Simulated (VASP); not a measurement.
Output of a VASP run:

### OUTCAR
```
 ion  position               nearest neighbor table
   1  0.250  0.250  0.250-   3 2.58   3 2.58   3 2.58   3 2.58
   2  0.750  0.750  0.750-   3 2.58   3 2.58   3 2.58   3 2.58
   3  0.000  0.000  0.000-   2 2.58   2 2.58   2 2.58   1 2.58   1 2.58   1 2.58   2 2.58   1 2.58
  LATTYP: Found a face centered cubic cell.
 ALAT       =     5.9501685938
 Subroutine PRICEL returns:
 Original cell was already a primitive cell.
 Subroutine GETGRP returns: Found 48 space group operations
The static configuration has the point symmetry O_h .
The dynamic configuration has the point symmetry O_h .
 Subroutine INISYM returns: Found 48 space group operations
 Subroutine IBZKPT returns following result:
 Found     20 irreducible k-points:

 Following reciprocal coordinates:
            Coordinates               Weight
  0.000000  0.000000  0.000000      1.000000
  0.142857  0.000000  0.000000      8.000000
  0.285714  0.000000  0.000000      8.000000
  0.428571  0.000000  0.000000      8.000000
  0.142857  0.142857  0.000000      6.000000
  0.285714  0.142857  0.000000     24.000000
  0.428571  0.142857  0.000000     24.000000
 -0.428571  0.142857  0.000000     24.000000
 -0.285714  0.142857  0.000000     24.000000
 -0.142857  0.142857  0.000000     12.000000
  0.285714  0.285714  0.000000      6.000000
  0.428571  0.285714  0.000000     24.000000
 -0.428571  0.285714  0.000000     24.000000
 -0.285714  0.285714  0.000000     12.000000
  0.428571  0.428571  0.000000      6.000000
 -0.428571  0.428571  0.000000     12.000000
  0.428571  0.285714  0.142857     24.000000
 -0.428571  0.285714  0.142857     48.000000
 -0.428571  0.428571  0.142857     24.000000
 -0.285714  0.428571  0.142857     24.000000
   k-points           NKPTS =     20   k-points in BZ     NKDIM =     20   number of bands    NBANDS=     10
   number of dos      NEDOS =    301   number of ions     NIONS =      3
   total plane-waves  NPLWV =  46656
   dimension x,y,z NGX =    36 NGY =   36 NGZ =   36
   dimension x,y,z NGXF=    72 NGYF=   72 NGZF=   72
   ions per type =               2   1
   PREC   = accura    normal or accurate (medium, high low for compatibility)
   ISTART =      0    job   : 0-new  1-cont  2-samecut
   ICHARG =      2    charge: 1-file 2-atom 10-const
   ISPIN  =      1    spin polarized calculation?
   LNONCOLLINEAR =      F non collinear calculations
   LSORBIT =      F    spin-orbit coupling
   INIWAV =      1    electr: 0-lowe 1-rand  2-diag
   ENCUT  =  620.0 eV  45.57 Ry    6.75 a.u.   8.54  8.54  8.54*2*pi/ulx,y,z
   NELM   =    100;   NELMIN=  2; NELMDL= -5     # of ELM steps
   EDIFF  = 0.1E-05   stopping-criterion for ELM
   LREAL  =      F    real-space projection
   NLSPLINE    = F    spline interpolate recip. space projectors
   LMAXMIX     =    4 max onsite mixed and CHGCAR
   VOSKOWN=      0    Vosko Wilk Nusair interpolation
   EDIFFG = -.2E-01   stopping-criterion for IOM
   NSW    =     40    number of steps for IOM
   NBLOCK =      1;   KBLOCK =     40    inner block; outer block
   IBRION =      2    ionic relax: 0-MD 1-quasi-New 2-CG
   NFREE  =      1    steps in history (QN), initial steepest desc. (CG)
   ISIF   =      3    stress and relaxation
   ISYM   =      2    0-nonsym 1-usesym 2-fastsym
   TEIN   =    0.0    initial temperature
   TEBEG  =    0.0;   TEEND  =   0.0 temperature during run
   SMASS  =  -3.00    Nose mass-parameter (am)
   PSTRESS=    0.0 pullay stress
   NELECT =      12.0000    total number of electrons
   EFERMI =   0.00;   METHOD = LEGACY
   ISMEAR =     0;   SIGMA  =   0.05  broadening in eV -4-tet -1-fermi 0-gaus
   IALGO  =     38    algorithm
   LDIAG  =      T    sub-space diagonalisation (order eigenvalues)
   IMIX   =      4    mixing-type and parameters
     AMIX     =   0.40;   BMIX     =  1.00
     AMIX_MAG =   1.60;   BMIX_MAG =  1.00
     AMIN     =   0.10
   GGA     = PS    functional components
   VOSKOWN =     0    Vosko Wilk Nusair interpolation
   LHFCALC =     F    Hartree Fock is set to
...
```

### OSZICAR
```
       N       E                     dE             d eps       ncg     rms          rms(c)
DAV:   1     0.369089742619E+02    0.36909E+02   -0.60942E+03   400   0.131E+03
DAV:   2    -0.624034975642E+01   -0.43149E+02   -0.41876E+02   500   0.197E+02
DAV:   3    -0.114777851616E+02   -0.52374E+01   -0.52189E+01   672   0.552E+01
DAV:   4    -0.117640920056E+02   -0.28631E+00   -0.28603E+00   630   0.121E+01
DAV:   5    -0.117669472786E+02   -0.28553E-02   -0.28551E-02   578   0.131E+00    0.277E+00
DAV:   6    -0.115824008431E+02    0.18455E+00   -0.30759E-01   428   0.244E+00    0.170E+00
DAV:   7    -0.115573315873E+02    0.25069E-01   -0.15014E-01   540   0.187E+00    0.681E-01
DAV:   8    -0.115603640882E+02   -0.30325E-02   -0.17715E-02   516   0.998E-01    0.183E-01
DAV:   9    -0.115603460166E+02    0.18072E-04   -0.13870E-03   556   0.205E-01    0.925E-02
DAV:  10    -0.115604824059E+02   -0.13639E-03   -0.24440E-04   436   0.114E-01    0.329E-02
DAV:  11    -0.115604839147E+02   -0.15088E-05   -0.16725E-05   544   0.372E-02    0.105E-02
DAV:  12    -0.115604859402E+02   -0.20255E-05   -0.22060E-06   436   0.124E-02    0.186E-03
DAV:  13    -0.115604858462E+02    0.93949E-07   -0.97850E-08   246   0.355E-03
   1 F= -.11560486E+02 E0= -.11560486E+02  d E =-.115605E+02
```

OUTCAR:
```
------------------------ aborting loop because EDIFF is reached ----------------------------------------
  FORCE on cell =-STRESS in cart. coord.  units (eV):
  Direction    XX          YY          ZZ          XY          YZ          ZX
  --------------------------------------------------------------------------------------
  Total       -0.0363005     -0.0363005     -0.0363005     -0.0000000      0.0000000      0.0000000
  in kB       -1.1043217     -1.1043217     -1.1043217     -0.0000000      0.0000000      0.0000000
  external PRESSURE =      -1.1043217 kB  Pullay stress =       0.0000000 kB
  volume of cell :       52.67
      direct lattice vectors                 reciprocal lattice vectors
     0.000000000  2.975084297  2.975084297    -0.168062465  0.168062465  0.168062465
     2.975084297  0.000000000  2.975084297     0.168062465 -0.168062465  0.168062465
     2.975084297  2.975084297  0.000000000     0.168062465  0.168062465 -0.168062465
 POSITION                                       TOTAL-FORCE (eV/Angst)
 -----------------------------------------------------------------------------------
      1.48754      1.48754      1.48754        -0.000000     -0.000000     -0.000000
      4.46263      4.46263      4.46263         0.000000      0.000000      0.000000
      0.00000      0.00000      0.00000        -0.000000     -0.000000     -0.000000
 -----------------------------------------------------------------------------------
    total drift:                                0.000000      0.000000      0.000000
  FREE ENERGIE OF THE ION-ELECTRON SYSTEM (eV)
  ---------------------------------------------------
  free  energy   TOTEN  =       -11.5604858462 eV

  energy  without entropy=      -11.5604858462  energy(sigma->0) =      -11.56048585

 reached required accuracy - stopping structural energy minimisation
```
(Selected blocks of OUTCAR.)

POSCAR:
```
Li2Se
1
    0.0000000000     2.9750842969     2.9750842969
    2.9750842969     0.0000000000     2.9750842969
    2.9750842969     2.9750842969    -0.0000000000
Li Se
2 1
Direct
  0.2500000000   0.2500000000   0.2500000000
  0.7500000000   0.7500000000   0.7500000000
  1.0000000000   0.0000000000   1.0000000000
```

**Question.** Reconstruct the remaining input files.

**Answer.** One answer among several that fit: the input of the run itself, PBEsol GGA, plane waves, VASP's PBE PAW potentials (set 64).

**INCAR**
```
ALGO = Normal
EDIFF = 1E-6
EDIFFG = -0.02
ENCUT = 620
GGA = PS
IBRION = 2
ISIF = 3
ISMEAR = 0
LASPH = T
LCHARG = F
LMAXMIX = 4
LREAL = F
LWAVE = F
NELM = 100
NSW = 40
PREC = Accurate
SIGMA = 0.05
SYSTEM = Li2Se
```

**KPOINTS**
```
Automatic mesh
0
Gamma
7 7 7
0 0 0
```

POTCAR, in this order: Li_sv Se (PBE.64 set). Program: vasp_std.

The compound is Li2Se in the antifluorite structure. It was relaxed first.
